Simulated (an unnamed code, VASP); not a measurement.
# PtSe2 in two plane-wave programs

Wanted: the spread between two codes on one cell, functional and k mesh. The cell is taken from a series of runs on this material, whose earlier steps may have relaxed, scaled, displaced or heated it; both programs get it as it stands.

Program: the unnamed code. Level of theory: plane waves, with VASP 6.6.1 beside it; PBE. Results are calculated unless marked as measured.

## 1. The starting structure

The cell holds 3 atoms: 1 Pt and 2 Se. Its edges and angles: a = 3.748 Å, b = 3.833 Å, c = 29.927 Å, α = 90.0°, β = 90.0°, γ = 119.3°. Vacuum lies along c.

## 2. VASP: zone-centre phonons, PBE, pair 1

Second derivatives magnify differences that forces hide, and they need a tight electronic threshold.

Lines of VASP's logs that name or quote its potential files are left out.

INCAR

```
SYSTEM = PtSe2
PREC = Accurate
ENCUT = 500
EDIFF = 1E-08
NELM = 120
ISMEAR = 0
SIGMA = 0.01
LREAL = .FALSE.
ALGO = Normal
GGA = PE
NBANDS = 17
LASPH = .TRUE.
LORBIT = 11
LWAVE = .FALSE.
LCHARG = .FALSE.
ISIF = 2
IBRION = 8
GGA_COMPAT = .FALSE.
EFERMI = MIDGAP
NELMDL = -8
KPAR = 2
```

POSCAR

```
PtSe2
1.0
    3.7481554773      0.0000000000      0.0000000000
   -1.8740777386      3.3433777964      0.0000000000
    0.0000000000      0.0000000000     29.9272000000
Pt Se
1 2
Direct
    0.0000000000      0.0000000000      0.3341441899
    0.3306371924      0.6612743849      0.3768400532
    0.6693628076      0.3387256151      0.2914483266
```

KPOINTS

```
Automatic mesh
0
Gamma
9 9 1
0 0 0
```

Potentials, in the order of the species: Pt and Se (PBE family, release 64).

Launch:

```console
$ mpirun -np 2 vasp_std
```

Numbers of over 12 decimals in the logs are rounded to 6 here.

Log:

```text
[banner, memory and clock lines left out]
running    2 mpi-ranks, on    1 nodes
 distrk:  each k-point on    1 cores,    2 groups
 distr:  one band on    1 cores,    1 groups

 POSCAR found type information on POSCAR PtSe
 POSCAR found :  2 types and       3 ions
 LDA part: xc-table for (Slater+PW92), standard interpolation
 POSCAR, INCAR and KPOINTS ok, starting setup
 FFT: planning ... GRIDC
 FFT: planning ... GRID_SOFT
 FFT: planning ... GRID
 WAVECAR not read
 entering main loop
       N       E                     dE             d eps       ncg     rms          rms(c)
DAV:   1     0.172805432424E+03    0.17281E+03   -0.65273E+03   850   0.867E+02
DAV:   2     0.508504990183E+01   -0.16772E+03   -0.15952E+03  1454   0.152E+02
DAV:   3    -0.148185252285E+02   -0.19904E+02   -0.19802E+02  1068   0.687E+01
DAV:   4    -0.151205422857E+02   -0.30202E+00   -0.30149E+00  1146   0.102E+01
DAV:   5    -0.151263065779E+02   -0.57643E-02   -0.57607E-02  1214   0.128E+00
DAV:   6    -0.151264801124E+02   -0.17353E-03   -0.17340E-03  1168   0.197E-01
DAV:   7    -0.151264863022E+02   -0.61898E-05   -0.61895E-05  1319   0.308E-02
DAV:   8    -0.151264864481E+02   -0.14589E-06   -0.14582E-06  1193   0.349E-03    0.115E+01
DAV:   9    -0.145090983698E+02    0.61739E+00   -0.51430E+00  1008   0.205E+01    0.665E+00
DAV:  10    -0.143196257789E+02    0.18947E+00   -0.14667E+00   935   0.116E+01    0.304E+00
DAV:  11    -0.142758476787E+02    0.43778E-01   -0.10801E-01  1114   0.301E+00    0.723E-01
DAV:  12    -0.142713308512E+02    0.45168E-02   -0.25764E-02  1182   0.136E+00    0.205E-01
DAV:  13    -0.142714956766E+02   -0.16483E-03   -0.15755E-03  1141   0.267E-01    0.164E-01
DAV:  14    -0.142717106863E+02   -0.21501E-03   -0.26590E-04  1117   0.150E-01    0.102E-01
[...]
DAV:  24    -0.142717369651E+02   -0.86143E-06   -0.69301E-09   917   0.475E-04    0.219E-04
DAV:  25    -0.142717383145E+02   -0.13494E-05   -0.39021E-08   904   0.455E-04    0.238E-04
DAV:  26    -0.142717385039E+02   -0.18937E-06   -0.14483E-09   948   0.205E-04    0.748E-05
DAV:  27    -0.142717387859E+02   -0.28201E-06   -0.27080E-09   866   0.219E-04    0.161E-04
DAV:  28    -0.142717388443E+02   -0.58459E-07    0.54561E-10   938   0.594E-05    0.107E-04
DAV:  29    -0.142717389039E+02   -0.59610E-07   -0.42152E-10   756   0.130E-04    0.827E-05
DAV:  30    -0.142717389141E+02   -0.10121E-07    0.76141E-10   941   0.449E-05    0.343E-05
DAV:  31    -0.142717389214E+02   -0.73201E-08    0.79975E-10   724   0.281E-05
   1 F= -.14271739E+02 E0= -.14271739E+02  d E =0.000000E+00
 Linear response reoptimize wavefunctions to high precision
DAV:   1    -0.142717389239E+02   -0.25573E-08    0.83289E-10   881   0.110E-05
DAV:   2    -0.142717389240E+02   -0.24556E-10    0.84112E-10   894   0.314E-06
 Linear response DOF=           6
 Linear response progress:
  Degree of freedom:   1/  6
       N       E                     dE             d eps       ncg     rms          rms(c)
RMM:   1    -0.253453972334E+00   -0.25345E+00   -0.25287E-01  1539   0.331E+00
RMM:   2    -0.246960733280E+00    0.64932E-02   -0.76054E-03  1314   0.518E-01    0.208E-01
RMM:   3    -0.246808891281E+00    0.15184E-03   -0.46097E-04  1286   0.129E-01    0.126E-01
RMM:   4    -0.247373709983E+00   -0.56482E-03   -0.75021E-04  1334   0.152E-01    0.229E-02
RMM:   5    -0.247347076884E+00    0.26633E-04   -0.45890E-05  1335   0.418E-02    0.992E-03
RMM:   6    -0.247353729496E+00   -0.66526E-05   -0.87137E-06  1403   0.164E-02    0.183E-03
RMM:   7    -0.247340506526E+00    0.13223E-04   -0.13718E-06  1445   0.649E-03    0.121E-03
RMM:   8    -0.247332264902E+00    0.82416E-05   -0.13186E-07  1413   0.201E-03    0.245E-04
RMM:   9    -0.247329468489E+00    0.27964E-05   -0.17963E-08  1506   0.834E-04    0.213E-04
RMM:  10    -0.247330277758E+00   -0.80927E-06   -0.18720E-08  1471   0.513E-04    0.360E-05
RMM:  11    -0.247330617451E+00   -0.33969E-06   -0.36935E-08  1513   0.121E-04    0.134E-05
RMM:  12    -0.247330776560E+00   -0.15911E-06   -0.97909E-09  1520   0.434E-05    0.174E-06
RMM:  13    -0.247330782611E+00   -0.60507E-08   -0.19948E-08  1594   0.233E-05    0.274E-06
 first order change of Fermi-energy   0.76336E-03
 force on displaced ion       1 direction 1 : -14.026   0.000   0.000
 Linear response progress:
  Degree of freedom:   2/  6
       N       E                     dE             d eps       ncg     rms          rms(c)
RMM:   1    -0.253691501514E+00   -0.25369E+00   -0.25154E-01  1576   0.331E+00
RMM:   2    -0.247212750804E+00    0.64788E-02   -0.75488E-03  1311   0.518E-01    0.208E-01
RMM:   3    -0.247051144240E+00    0.16161E-03   -0.44777E-04  1296   0.127E-01    0.126E-01
RMM:   4    -0.247581036295E+00   -0.52989E-03   -0.71263E-04  1352   0.148E-01    0.225E-02
RMM:   5    -0.247561716408E+00    0.19320E-04   -0.38382E-05  1465   0.379E-02    0.112E-02
RMM:   6    -0.247557319643E+00    0.43968E-05   -0.14595E-05  1493   0.198E-02    0.367E-03
RMM:   7    -0.247556150526E+00    0.11691E-05   -0.94384E-07  1496   0.549E-03    0.104E-03
RMM:   8    -0.247544398360E+00    0.11752E-04   -0.10469E-07  1479   0.168E-03    0.596E-04
RMM:   9    -0.247537804572E+00    0.65938E-05   -0.43436E-08  1506   0.108E-03    0.108E-04
RMM:  10    -0.247538107292E+00   -0.30272E-06   -0.17093E-08  1544   0.266E-04    0.451E-05
[...]
RMM:   1    -0.290764631729E+00   -0.29076E+00   -0.25642E-01  1572   0.333E+00
RMM:   2    -0.283790381887E+00    0.69742E-02   -0.77461E-03  1334   0.557E-01    0.216E-01
RMM:   3    -0.283553707941E+00    0.23667E-03   -0.84789E-04  1439   0.162E-01    0.126E-01
RMM:   4    -0.283970688778E+00   -0.41698E-03   -0.67033E-04  1501   0.141E-01    0.417E-02
RMM:   5    -0.284078120184E+00   -0.10743E-03   -0.72364E-05  1499   0.427E-02    0.179E-02
RMM:   6    -0.284061150315E+00    0.16970E-04   -0.52515E-05  1466   0.365E-02    0.475E-03
RMM:   7    -0.284058641063E+00    0.25093E-05   -0.45998E-06  1483   0.120E-02    0.204E-03
RMM:   8    -0.284030145715E+00    0.28495E-04   -0.28817E-07  1525   0.256E-03    0.439E-04
RMM:   9    -0.284032999988E+00   -0.28543E-05   -0.49099E-09  1509   0.498E-04    0.194E-04
RMM:  10    -0.284032126559E+00    0.87343E-06   -0.22160E-08  1529   0.501E-04    0.958E-05
RMM:  11    -0.284032204842E+00   -0.78282E-07   -0.17386E-08  1536   0.247E-04    0.582E-05
RMM:  12    -0.284032657521E+00   -0.45268E-06   -0.11910E-08  1552   0.205E-04    0.349E-05
RMM:  13    -0.284032895684E+00   -0.23816E-06   -0.57416E-08  1583   0.131E-04    0.238E-05
RMM:  14    -0.284032721894E+00    0.17379E-06   -0.83720E-08  1609   0.124E-04    0.164E-05
RMM:  15    -0.284032638776E+00    0.83118E-07   -0.24252E-07  1614   0.565E-05    0.862E-06
RMM:  16    -0.284032590035E+00    0.48741E-07   -0.10400E-07  1650   0.666E-05    0.558E-06
RMM:  17    -0.284032629682E+00   -0.39648E-07   -0.70153E-08  1647   0.343E-05    0.429E-06
RMM:  18    -0.284032649068E+00   -0.19385E-07   -0.32721E-08  1641   0.257E-05    0.122E-06
RMM:  19    -0.284032649077E+00   -0.87105E-11   -0.13613E-08  1528   0.161E-05    0.604E-07
 first order change of Fermi-energy   0.31915E-03
 force on displaced ion       1 direction 3 :   0.000   0.285 -15.583
 Linear response progress:
  Degree of freedom:   4/  6
       N       E                     dE             d eps       ncg     rms          rms(c)
RMM:   1    -0.760146803022E-01   -0.76015E-01    0.62416E-02  3347   0.150E+00
RMM:   2    -0.754046138319E-01    0.61007E-03   -0.22419E-03  2203   0.241E-01    0.104E-01
RMM:   3    -0.753887581453E-01    0.15856E-04   -0.92196E-05  2264   0.509E-02    0.599E-02
RMM:   4    -0.754248403297E-01   -0.36082E-04   -0.32012E-05  2381   0.359E-02    0.572E-03
RMM:   5    -0.754165815149E-01    0.82588E-05   -0.86637E-07  2484   0.587E-03    0.201E-03
RMM:   6    -0.754112059028E-01    0.53756E-05   -0.86462E-08  2487   0.227E-03    0.414E-04
RMM:   7    -0.754118327926E-01   -0.62689E-06    0.96196E-08  2518   0.668E-04    0.177E-04
RMM:   8    -0.754120833516E-01   -0.25056E-06    0.39381E-08  2519   0.302E-04    0.638E-05
RMM:   9    -0.754120265554E-01    0.56796E-07    0.88571E-08  2540   0.962E-05    0.346E-05
RMM:  10    -0.754119850207E-01    0.41535E-07    0.99999E-08  2492   0.848E-05    0.653E-06
RMM:  11    -0.754120034578E-01   -0.18437E-07    0.84122E-08  2628   0.264E-05    0.363E-06
RMM:  12    -0.754120213060E-01   -0.17848E-07    0.10301E-07  2518   0.206E-05    0.826E-07
RMM:  13    -0.754120222671E-01   -0.96112E-09    0.72646E-08  2358   0.165E-05    0.321E-07
 first order change of Fermi-energy  -0.58713E-03
 force on displaced ion       2 direction 1 :  -7.710   0.001  -0.001
 Linear response progress:
  Degree of freedom:   5/  6
       N       E                     dE             d eps       ncg     rms          rms(c)
RMM:   1    -0.766952265389E-01   -0.76695E-01    0.63266E-02  2025   0.150E+00
RMM:   2    -0.759872547131E-01    0.70797E-03   -0.22859E-03  1338   0.246E-01    0.106E-01
RMM:   3    -0.759691623669E-01    0.18092E-04   -0.93612E-05  1381   0.521E-02    0.605E-02
RMM:   4    -0.760092503056E-01   -0.40088E-04   -0.34770E-05  1460   0.369E-02    0.634E-03
RMM:   5    -0.760023165799E-01    0.69337E-05   -0.19659E-06  1539   0.670E-03    0.334E-03
RMM:   6    -0.759952717871E-01    0.70448E-05   -0.37776E-07  1526   0.328E-03    0.958E-04
RMM:   7    -0.759934457694E-01    0.18260E-05   -0.44281E-08  1543   0.108E-03    0.301E-04
RMM:   8    -0.759945014103E-01   -0.10556E-05   -0.14542E-08  1544   0.588E-04    0.731E-05
RMM:   9    -0.759943062230E-01    0.19519E-06   -0.28289E-09  1554   0.142E-04    0.376E-05
RMM:  10    -0.759942658569E-01    0.40366E-07   -0.45266E-09  1537   0.913E-05    0.116E-05
RMM:  11    -0.759942701156E-01   -0.42587E-08    0.25865E-09  1587   0.388E-05    0.513E-06
 first order change of Fermi-energy  -0.44667E+00
 force on displaced ion       2 direction 2 :  -0.000  -7.261   0.120
 Linear response progress:
  Degree of freedom:   6/  6
       N       E                     dE             d eps       ncg     rms          rms(c)
RMM:   1    -0.113543190469E+00   -0.11354E+00    0.53056E-02  1960   0.145E+00
RMM:   2    -0.112436749398E+00    0.11064E-02   -0.21062E-03  1370   0.245E-01    0.150E-01
RMM:   3    -0.112247763661E+00    0.18899E-03   -0.16214E-04  1515   0.586E-02    0.930E-02
RMM:   4    -0.112151655396E+00    0.96108E-04   -0.11941E-04  1528   0.586E-02    0.217E-02
RMM:   5    -0.112159811867E+00   -0.81565E-05   -0.20350E-05  1526   0.230E-02    0.793E-03
RMM:   6    -0.112185052184E+00   -0.25240E-04   -0.17579E-06  1501   0.628E-03    0.258E-03
RMM:   7    -0.112192717829E+00   -0.76656E-05   -0.24082E-07  1540   0.213E-03    0.718E-04
RMM:   8    -0.112193041103E+00   -0.32327E-06   -0.37648E-08  1533   0.747E-04    0.421E-04
RMM:   9    -0.112194517633E+00   -0.14765E-05   -0.21402E-08  1535   0.682E-04    0.235E-04
RMM:  10    -0.112197785270E+00   -0.32676E-05   -0.29409E-08  1514   0.460E-04    0.167E-04
RMM:  11    -0.112200913221E+00   -0.31280E-05   -0.66988E-08  1559   0.533E-04    0.790E-05
RMM:  12    -0.112201849458E+00   -0.93624E-06   -0.38207E-07  1629   0.312E-04    0.394E-05
RMM:  13    -0.112202038272E+00   -0.18881E-06   -0.51563E-07  1596   0.160E-04    0.252E-05
RMM:  14    -0.112202133769E+00   -0.95497E-07   -0.22500E-07  1661   0.140E-04    0.120E-05
RMM:  15    -0.112202168908E+00   -0.35139E-07   -0.15655E-07  1660   0.795E-05    0.646E-06
RMM:  16    -0.112202183186E+00   -0.14278E-07   -0.63179E-08  1657   0.575E-05    0.348E-06
RMM:  17    -0.112202205950E+00   -0.22764E-07   -0.11569E-07  1635   0.451E-05    0.257E-06
RMM:  18    -0.112202210615E+00   -0.46650E-08   -0.15402E-08  1538   0.274E-05    0.135E-06
 first order change of Fermi-energy  -0.53603E+00
 force on displaced ion       2 direction 3 :   0.000   0.120  -9.313
 Linear response finished
```

OUTCAR, selected parts (step 2):

```text
ion  position               nearest neighbor table
   1  0.000  0.000  0.334-   2 2.54   3 2.54   2 2.54   3 2.54   2 2.55   3 2.55
   2  0.331  0.661  0.377-   1 2.54   1 2.54   1 2.55
   3  0.669  0.339  0.291-   1 2.54   1 2.54   1 2.55

  LATTYP: Found a base centered orthorhombic cell.
 ALAT       =     3.7481554773
 B/A-ratio  =     1.7840123317
 C/A-ratio  =     7.9845140313

 Subroutine GETGRP returns: Found  4 space group operations
 (whereof  2 operations were pure point group operations)

The static configuration has the point symmetry C_1h.
 The point group associated with its full space group is C_2h.

 Found     25 irreducible k-points:

   k-points           NKPTS =     25   k-points in BZ     NKDIM =     25   number of bands    NBANDS=     17

   dimension x,y,z NGX =    28 NGY =   28 NGZ =  224
   dimension x,y,z NGXF=    56 NGYF=   56 NGZF=  448

   ENCUT  =  500.0 eV  36.75 Ry    6.06 a.u.   6.83  6.99 54.56*2*pi/ulx,y,z

   NELECT =      22.0000    total number of electrons

 k-points in reciprocal lattice and weights: Automatic mesh
   0.00000000  0.00000000  0.00000000       0.012
   0.11111111  0.00000000  0.00000000       0.049
   0.22222222  0.00000000  0.00000000       0.049
   0.33333333  0.00000000  0.00000000       0.049
   0.44444444  0.00000000  0.00000000       0.049
   0.00000000  0.11111111  0.00000000       0.025
   0.11111111  0.11111111  0.00000000       0.049
   0.22222222  0.11111111  0.00000000       0.049
   0.33333333  0.11111111  0.00000000       0.049
[...]
0.00000000  0.44444444  0.00000000       0.025
   0.11111111  0.44444444  0.00000000       0.025

 average (electrostatic) potential at core
       1 -77.9826       2 -61.9975       3 -61.9975

  Total       -0.4405490     -1.6719530     -0.0182562     -0.0000000      0.0000959      0.0000000
  in kB       -1.8820695     -7.1427509     -0.0779922     -0.0000000      0.0004097      0.0000000
  external PRESSURE =      -3.0342709 kB  Pullay stress =       0.0000000 kB

  energy-cutoff  :      500.00
  volume of cell :      375.03
      direct lattice vectors                 reciprocal lattice vectors
     3.748155477  0.000000000  0.000000000     0.266797897  0.149549357  0.000000000
    -1.874077739  3.343377796  0.000000000     0.000000000  0.299098714  0.000000000
     0.000000000  0.000000000 29.927200000     0.000000000  0.000000000  0.033414419

 POSITION                                       TOTAL-FORCE (eV/Angst)
 -----------------------------------------------------------------------------------
      0.00000      0.00000     10.00000        -0.000000      0.000000      0.000000
     -0.00000      2.21089     11.27777         0.000000      0.000007     -0.001744
      1.87408      1.13249      8.72223        -0.000000     -0.000007      0.001744
 -----------------------------------------------------------------------------------
    total drift:                               -0.000000      0.000002     -0.000036

 Eigenvectors and eigenvalues of the dynamical matrix
 ----------------------------------------------------

   1 f  =    6.612140 THz    41.545298 2PiTHz  220.557236 cm-1    27.345600 meV
             X         Y         Z           dx          dy          dz
      0.000000  0.000000 10.000000     0.000000    0.076941   -0.664498
     -0.000000  2.210890 11.277768    -0.000000   -0.060362    0.522128
      1.874078  1.132488  8.722232    -0.000000   -0.060362    0.522128

   2 f  =    6.267072 THz    39.377175 2PiTHz  209.047021 cm-1    25.918516 meV
             X         Y         Z           dx          dy          dz
      0.000000  0.000000 10.000000     0.668880    0.000000    0.000000
     -0.000000  2.210890 11.277768    -0.525643   -0.000000   -0.000000
      1.874078  1.132488  8.722232    -0.525643   -0.000000   -0.000000

   3 f  =    6.064626 THz    38.105171 2PiTHz  202.294160 cm-1    25.081268 meV
             X         Y         Z           dx          dy          dz
      0.000000  0.000000 10.000000    -0.000000    0.664494    0.076843
     -0.000000  2.210890 11.277768     0.000000   -0.522131   -0.060425
      1.874078  1.132488  8.722232     0.000000   -0.522131   -0.060425

   4 f  =    5.792896 THz    36.397841 2PiTHz  193.230221 cm-1    23.957483 meV
             X         Y         Z           dx          dy          dz
      0.000000  0.000000 10.000000    -0.000000    0.000000    0.000000
     -0.000000  2.210890 11.277768    -0.000000   -0.024132    0.706695
      1.874078  1.132488  8.722232     0.000000    0.024132   -0.706695

   5 f  =    5.101707 THz    32.054972 2PiTHz  170.174634 cm-1    21.098956 meV
             X         Y         Z           dx          dy          dz
      0.000000  0.000000 10.000000     0.000000   -0.000000   -0.000000
     -0.000000  2.210890 11.277768     0.707107    0.000000    0.000000
      1.874078  1.132488  8.722232    -0.707107   -0.000000   -0.000000

   6 f  =    4.956358 THz    31.141719 2PiTHz  165.326322 cm-1    20.497842 meV
             X         Y         Z           dx          dy          dz
      0.000000  0.000000 10.000000    -0.000000   -0.000000   -0.000000
     -0.000000  2.210890 11.277768     0.000000   -0.706695   -0.024132
      1.874078  1.132488  8.722232    -0.000000    0.706695    0.024132

   7 f/i=    0.000217 THz     0.001362 2PiTHz    0.007230 cm-1     0.000896 meV
             X         Y         Z           dx          dy          dz
      0.000000  0.000000 10.000000     0.743371    0.000000    0.000000
     -0.000000  2.210890 11.277768     0.472969    0.000000    0.000000
      1.874078  1.132488  8.722232     0.472969    0.000000    0.000000

   8 f/i=    0.000241 THz     0.001513 2PiTHz    0.008034 cm-1     0.000996 meV
             X         Y         Z           dx          dy          dz
      0.000000  0.000000 10.000000     0.000000   -0.455353   -0.587581
     -0.000000  2.210890 11.277768     0.000000   -0.289728   -0.373844
      1.874078  1.132488  8.722232     0.000000   -0.289728   -0.373844

   9 f/i=    0.001101 THz     0.006918 2PiTHz    0.036725 cm-1     0.004553 meV
             X         Y         Z           dx          dy          dz
      0.000000  0.000000 10.000000    -0.000000    0.587522   -0.455287
     -0.000000  2.210890 11.277768    -0.000000    0.373890   -0.289780
      1.874078  1.132488  8.722232    -0.000000    0.373890   -0.289780

 ELASTIC MODULI CONTR FROM IONIC RELAXATION (kBar)
 Direction    XX          YY          ZZ          XY          YZ          ZX
 --------------------------------------------------------------------------------
 XX        -131.0401    -74.1023   -123.7646     -0.0000     59.6208      0.0000
 YY         -74.1023   -112.1779   -119.1778     -0.0000    -45.0266     -0.0000
 ZZ        -123.7646   -119.1778   -151.3246     -0.0000      1.1934      0.0000
 XY          -0.0000     -0.0000     -0.0000    -29.6221     -0.0000     57.0318
 YZ          59.6208    -45.0266      1.1934     -0.0000   -115.3569     -0.0000
 ZX           0.0000     -0.0000      0.0000     57.0318     -0.0000   -109.8040
 --------------------------------------------------------------------------------
```

(Part 1 of 2 ends here.)

[Lines on the potential files, build, host, timing and source positions are cut from VASP's logs without a mark.]

[Logs are printed without paths, hosts, clocks, repeated set-up lines and the standing remarks that a program may print on its own settings, such as how far it seeks lower states.]

[Hosts, paths, dates, database ids (printed as entryN), source tags and the programs' standing remarks are cut or masked in the printed files.]

[VASP runs that did not converge can be left out without a line of their own.]
